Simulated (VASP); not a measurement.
Method: PBE GGA, VASP's PBE PAW potentials (set 64) (plane waves; VASP 6.6.1).

Input for VASP

**KPOINTS**
```
Automatic mesh
0
Monkhorst-Pack
17 17 17
0 0 0
```

INCAR:
```
SYSTEM=Fe
PREC=Accurate; ENCUT=400; LREAL=.FALSE.
LASPH=.TRUE.
EDIFF=1E-6; NELM=100; ALGO=Normal
LMAXMIX=4
ISMEAR=1; SIGMA=0.1
GGA=PE
ISPIN=2; MAGMOM=2.5
ISIF=2
LWAVE=.FALSE.; LCHARG=.FALSE.; LORBIT=10
```

POSCAR:
```
Fe
1
   -1.4710440000     1.4414660000     1.4702820000
    1.4710440000    -1.4414660000     1.4702820000
    1.4710440000     1.4414660000    -1.4702820000
Fe
1
Direct
  0.0000000000   0.0000000000   0.0000000000
```

POTCAR, in this order: Fe (PBE.64 set). Program: vasp_std.

The run wrote:

OSZICAR:
```
       N       E                     dE             d eps       ncg     rms          rms(c)
DAV:   1     0.123020485246E+02    0.12302E+02   -0.34826E+03 27542   0.862E+02
DAV:   2    -0.895462636509E+01   -0.21257E+02   -0.19809E+02 26420   0.116E+02
DAV:   3    -0.920791927910E+01   -0.25329E+00   -0.25280E+00 29571   0.173E+01
DAV:   4    -0.920913335679E+01   -0.12141E-02   -0.12140E-02 29168   0.113E+00
DAV:   5    -0.920914543261E+01   -0.12076E-04   -0.12076E-04 28475   0.999E-02    0.104E+01
DAV:   6    -0.832317871831E+01    0.88597E+00   -0.15535E+01 27794   0.607E+01    0.685E+00
DAV:   7    -0.819653722149E+01    0.12664E+00   -0.13816E+00 27756   0.173E+01    0.346E+00
DAV:   8    -0.819450075697E+01    0.20365E-02   -0.13783E-02 31855   0.966E-01    0.146E+00
DAV:   9    -0.818936168642E+01    0.51391E-02   -0.14189E-02 33289   0.101E+00    0.461E-01
DAV:  10    -0.818919431013E+01    0.16738E-03   -0.75931E-04 27569   0.464E-01    0.134E-01
DAV:  11    -0.818928453041E+01   -0.90220E-04   -0.39490E-04 31289   0.263E-01    0.850E-02
DAV:  12    -0.818929068949E+01   -0.61591E-05   -0.33987E-05 27668   0.880E-02    0.196E-02
DAV:  13    -0.818929094853E+01   -0.25904E-06   -0.29963E-06 16725   0.219E-02
   1 F= -.81892909E+01 E0= -.81892494E+01  d E =-.124647E-03  mag=     2.4126
```

File OUTCAR:
```
------------------------ aborting loop because EDIFF is reached ----------------------------------------
  FORCE on cell =-STRESS in cart. coord.  units (eV):
  Direction    XX          YY          ZZ          XY          YZ          ZX
  --------------------------------------------------------------------------------------
  Total       -1.0670982     -0.9891278     -1.0651613      0.0000000     -0.0000000      0.0000000
  in kB     -137.0958445   -127.0785677   -136.8469916      0.0000000     -0.0000000      0.0000000
  external PRESSURE =    -133.6738013 kB  Pullay stress =       0.0000000 kB
  volume of cell :       12.47
      direct lattice vectors                 reciprocal lattice vectors
    -1.471044000  1.441466000  1.470282000     0.000000000  0.346869090  0.340070816
     1.471044000 -1.441466000  1.470282000     0.339894660  0.000000000  0.340070816
     1.471044000  1.441466000 -1.470282000     0.339894660  0.346869090  0.000000000
 POSITION                                       TOTAL-FORCE (eV/Angst)
 -----------------------------------------------------------------------------------
      0.00000      0.00000      0.00000         0.000000      0.000000      0.000000
 -----------------------------------------------------------------------------------
    total drift:                                0.000000     -0.000000      0.000000
  FREE ENERGIE OF THE ION-ELECTRON SYSTEM (eV)
  ---------------------------------------------------
  free  energy   TOTEN  =        -8.1892909485 eV

  energy  without entropy=       -8.1891663014  energy(sigma->0) =       -8.18924940

 total charge

# of ion       s       p       d       tot
------------------------------------------
    1        0.450   0.461   6.181   7.092

 magnetization (x)

# of ion       s       p       d       tot
------------------------------------------
    1       -0.015  -0.055   2.499   2.428
```
(Selected blocks of OUTCAR.)

The crystal is ferromagnetic Fe in a bcc structure whose cell is stretched and slightly strained to orthorhombic (Immm). The cell was not relaxed at this level, hence the large negative pressure. The run is one of a series of settings (KPOINTS 17×17×17 Monkhorst-Pack mesh against the base run), some of them coarse on purpose.
